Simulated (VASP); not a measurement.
All values below come from LDA (Ceperley-Alder, Perdew-Zunger), VASP's LDA PAW potentials (set 64) (plane waves; VASP 6.6.1).

VASP input:

POSCAR:
```
LaCo5
10.045360
  0.5000000000   0.0000000000   0.0000000000
 -0.2500000000   0.4330126546   0.0000000000
  0.0000000000   0.0000000000   0.3942506789
La Co
1 5
Direct
  0.0000000000   0.0000000000   0.0000000000
  0.3333330000   0.6666670000   0.0000000000
  0.6666670000   0.3333330000   0.0000000000
  0.5000000000   0.0000000000   0.5000000000
  0.5000000000   0.5000000000   0.5000000000
  0.0000000000   0.5000000000   0.5000000000
```

INCAR:
```
ALGO = Normal
EDIFF = 1E-6
ENCUT = 300
ISIF = 2
ISMEAR = -1
ISPIN = 2
LASPH = .TRUE.
LCHARG = .FALSE.
LMAXMIX = 6
LORBIT = 11
LREAL = .FALSE.
LWAVE = .FALSE.
NELM = 100
PREC = Accurate
SIGMA = 0.05
SYSTEM = LaCo5
```

File KPOINTS:
```
kpoints
0
gamma
 5 5 6
```

POTCAR, in this order: La Co (LDA.64 set). Program: vasp_std. The INCAR's line for the spin-polarised start is left out here.

Output

File OUTCAR:
```
 ion  position               nearest neighbor table
   1  0.000  0.000  0.000-   2 2.90   3 2.90   2 2.90   3 2.90   3 2.90   2 2.90   5 3.20   6 3.20
                             5 3.20   6 3.20   6 3.20   6 3.20   5 3.20   5 3.20   4 3.20   4 3.20
   2  0.333  0.667  0.000-   4 2.45   4 2.45   6 2.45   6 2.45   5 2.45   5 2.45   3 2.90   1 2.90
                             3 2.90   1 2.90   1 2.90   3 2.90
   3  0.667  0.333  0.000-   4 2.45   4 2.45   6 2.45   6 2.45   5 2.45   5 2.45   2 2.90   1 2.90
                             2 2.90   1 2.90   1 2.90   2 2.90
   4  0.500  0.000  0.500-   2 2.45   3 2.45   2 2.45   3 2.45   5 2.51   6 2.51   5 2.51   6 2.51
                             1 3.20   1 3.20   1 3.20   1 3.20
   5  0.500  0.500  0.500-   2 2.45   3 2.45   2 2.45   3 2.45   4 2.51   4 2.51   6 2.51   6 2.51
                             1 3.20   1 3.20   1 3.20   1 3.20
   6  0.000  0.500  0.500-   2 2.45   3 2.45   2 2.45   3 2.45   4 2.51   4 2.51   5 2.51   5 2.51
                             1 3.20   1 3.20   1 3.20   1 3.20
  LATTYP: Found a hexagonal cell.
 ALAT       =     5.0226800000
 C/A-ratio  =     0.7885013578
 Subroutine PRICEL returns:
 Original cell was already a primitive cell.
 Subroutine GETGRP returns: Found 24 space group operations
The static configuration has the point symmetry D_6h.
The dynamic configuration has the point symmetry D_6h.
The overall configuration has the point symmetry D_6h.
 Subroutine INISYM returns: Found 24 space group operations
 Subroutine IBZKPT returns following result:
 Found     20 irreducible k-points:

 Following reciprocal coordinates:
            Coordinates               Weight
  0.000000  0.000000  0.000000      1.000000
  0.200000  0.000000  0.000000      6.000000
  0.400000  0.000000  0.000000      6.000000
  0.200000  0.200000  0.000000      6.000000
  0.400000  0.200000  0.000000      6.000000
  0.000000  0.000000  0.166667      2.000000
  0.200000  0.000000  0.166667     12.000000
  0.400000  0.000000  0.166667     12.000000
  0.200000  0.200000  0.166667     12.000000
  0.400000  0.200000  0.166667     12.000000
  0.000000  0.000000  0.333333      2.000000
  0.200000  0.000000  0.333333     12.000000
  0.400000  0.000000  0.333333     12.000000
  0.200000  0.200000  0.333333     12.000000
  0.400000  0.200000  0.333333     12.000000
  0.000000  0.000000  0.500000      1.000000
  0.200000  0.000000  0.500000      6.000000
  0.400000  0.000000  0.500000      6.000000
  0.200000  0.200000  0.500000      6.000000
  0.400000  0.200000  0.500000      6.000000
   k-points           NKPTS =     20   k-points in BZ     NKDIM =     20   number of bands    NBANDS=     41
   number of dos      NEDOS =    301   number of ions     NIONS =      6
   total plane-waves  NPLWV =  18816
   dimension x,y,z NGX =    28 NGY =   28 NGZ =   24
   dimension x,y,z NGXF=    56 NGYF=   56 NGZF=   48
   ions per type =               1   5
   PREC   = accura    normal or accurate (medium, high low for compatibility)
   ISTART =      0    job   : 0-new  1-cont  2-samecut
   ICHARG =      2    charge: 1-file 2-atom 10-const
   ISPIN  =      2    spin polarized calculation?
   LNONCOLLINEAR =      F non collinear calculations
   LSORBIT =      F    spin-orbit coupling
   INIWAV =      1    electr: 0-lowe 1-rand  2-diag
   ENCUT  =  300.0 eV  22.05 Ry    4.70 a.u.   7.09  7.09  5.59*2*pi/ulx,y,z
   NELM   =    100;   NELMIN=  2; NELMDL= -5     # of ELM steps
   EDIFF  = 0.1E-05   stopping-criterion for ELM
   LREAL  =      F    real-space projection
   NLSPLINE    = F    spline interpolate recip. space projectors
   LMAXMIX     =    6 max onsite mixed and CHGCAR
   VOSKOWN=      0    Vosko Wilk Nusair interpolation
   EDIFFG = 0.1E-04   stopping-criterion for IOM
   NSW    =      0    number of steps for IOM
   NBLOCK =      1;   KBLOCK =      1    inner block; outer block
   IBRION =     -1    ionic relax: 0-MD 1-quasi-New 2-CG
   NFREE  =      0    steps in history (QN), initial steepest desc. (CG)
   ISIF   =      2    stress and relaxation
   ISYM   =      2    0-nonsym 1-usesym 2-fastsym
...
```

**OSZICAR**
```
       N       E                     dE             d eps       ncg     rms          rms(c)
DAV:   1     0.333747034171E+03    0.33375E+03   -0.15180E+04  3392   0.135E+03
DAV:   2    -0.462599079489E+01   -0.33837E+03   -0.31269E+03  3433   0.296E+02
DAV:   3    -0.492825745313E+02   -0.44657E+02   -0.38976E+02  3411   0.124E+02
DAV:   4    -0.552026553545E+02   -0.59201E+01   -0.55395E+01  6218   0.379E+01
DAV:   5    -0.554406914561E+02   -0.23804E+00   -0.22779E+00  4931   0.836E+00    0.342E+01
DAV:   6    -0.785295495449E+02   -0.23089E+02   -0.40557E+02  5681   0.275E+02    0.662E+01
DAV:   7    -0.591258971829E+02    0.19404E+02   -0.13700E+02  4866   0.164E+02    0.398E+01
DAV:   8    -0.496346571802E+02    0.94912E+01   -0.32558E+01  4862   0.797E+01    0.201E+01
DAV:   9    -0.470547405356E+02    0.25799E+01   -0.81173E+00  4955   0.403E+01    0.103E+01
DAV:  10    -0.464165378016E+02    0.63820E+00   -0.41549E+00  5410   0.227E+01    0.451E+00
DAV:  11    -0.459951946082E+02    0.42134E+00   -0.32704E+00  5739   0.140E+01    0.288E+00
DAV:  12    -0.460378684063E+02   -0.42674E-01   -0.69800E-01  5765   0.588E+00    0.139E+00
DAV:  13    -0.460015817756E+02    0.36287E-01   -0.93847E-02  5639   0.286E+00    0.819E-01
DAV:  14    -0.460004270422E+02    0.11547E-02   -0.15539E-02  5356   0.858E-01    0.567E-01
DAV:  15    -0.459996888603E+02    0.73818E-03   -0.16031E-03  5916   0.367E-01    0.294E-01
DAV:  16    -0.459995126028E+02    0.17626E-03   -0.53843E-04  6354   0.279E-01    0.651E-02
DAV:  17    -0.459995231072E+02   -0.10504E-04   -0.97705E-05  4837   0.834E-02    0.389E-02
DAV:  18    -0.459995165859E+02    0.65213E-05   -0.26284E-05  5706   0.609E-02    0.161E-02
DAV:  19    -0.459995160062E+02    0.57966E-06   -0.33483E-06  3712   0.200E-02
   1 F= -.45999516E+02 E0= -.45955247E+02  d E =-.885380E-01  mag=     6.5855
```

OUTCAR:
```
------------------------ aborting loop because EDIFF is reached ----------------------------------------
  FORCE on cell =-STRESS in cart. coord.  units (eV):
  Direction    XX          YY          ZZ          XY          YZ          ZX
  --------------------------------------------------------------------------------------
  Total       -6.4637586     -6.4637572     -6.8061381      0.0000000      0.0000000      0.0000000
  in kB     -119.6895275   -119.6895013   -126.0293752      0.0000000      0.0000000      0.0000000
  external PRESSURE =    -121.8028013 kB  Pullay stress =       0.0000000 kB
  volume of cell :       86.52
      direct lattice vectors                 reciprocal lattice vectors
     5.022680000  0.000000000  0.000000000     0.199096896  0.114948659  0.000000000
    -2.511340000  4.349768000  0.000000000     0.000000000  0.229897319  0.000000000
     0.000000000  0.000000000  3.960390000     0.000000000  0.000000000  0.252500385
 POSITION                                       TOTAL-FORCE (eV/Angst)
 -----------------------------------------------------------------------------------
      0.00000      0.00000      0.00000        -0.000000      0.000000      0.000000
     -0.00000      2.89985      0.00000         0.000000      0.000000      0.000000
      2.51134      1.44992      0.00000         0.000000     -0.000000      0.000000
      2.51134      0.00000      1.98019        -0.000000      0.000000      0.000000
      1.25567      2.17488      1.98019        -0.000000      0.000000      0.000000
     -1.25567      2.17488      1.98019        -0.000000      0.000000      0.000000
 -----------------------------------------------------------------------------------
    total drift:                                0.000000      0.000000      0.000000
  FREE ENERGIE OF THE ION-ELECTRON SYSTEM (eV)
  ---------------------------------------------------
  free  energy   TOTEN  =       -45.9995160062 eV

  energy  without entropy=      -45.9109780548  energy(sigma->0) =      -45.95524703

 total charge

# of ion       s       p       d       f       tot
--------------------------------------------------
    1        2.065   5.607   0.848   0.197   8.717
    2        0.507   0.424   7.292   0.000   8.223
    3        0.507   0.424   7.292   0.000   8.223
    4        0.508   0.437   7.258   0.000   8.203
    5        0.508   0.437   7.258   0.000   8.203
    6        0.508   0.437   7.258   0.000   8.203
--------------------------------------------------
tot          4.603   7.767  37.206   0.197  49.773

 magnetization (x)

# of ion       s       p       d       f       tot
--------------------------------------------------
    1       -0.009  -0.013  -0.127  -0.023  -0.172
    2        0.004  -0.025   1.427   0.000   1.406
    3        0.004  -0.025   1.427   0.000   1.406
    4       -0.006  -0.025   1.410   0.000   1.379
    5       -0.006  -0.025   1.410   0.000   1.379
    6       -0.006  -0.025   1.410   0.000   1.379
--------------------------------------------------
tot         -0.019  -0.140   6.959  -0.023   6.777
```
(Selected blocks of OUTCAR.)

At this cut-off the stress carries a Pulay error, which pulls relaxed volumes low. The run has a spin-polarised start.

The structure comes from a computed database's LaCo5 entry (P6/mmm); how it stands against other phases isn't given here. The cell was not relaxed at this level.
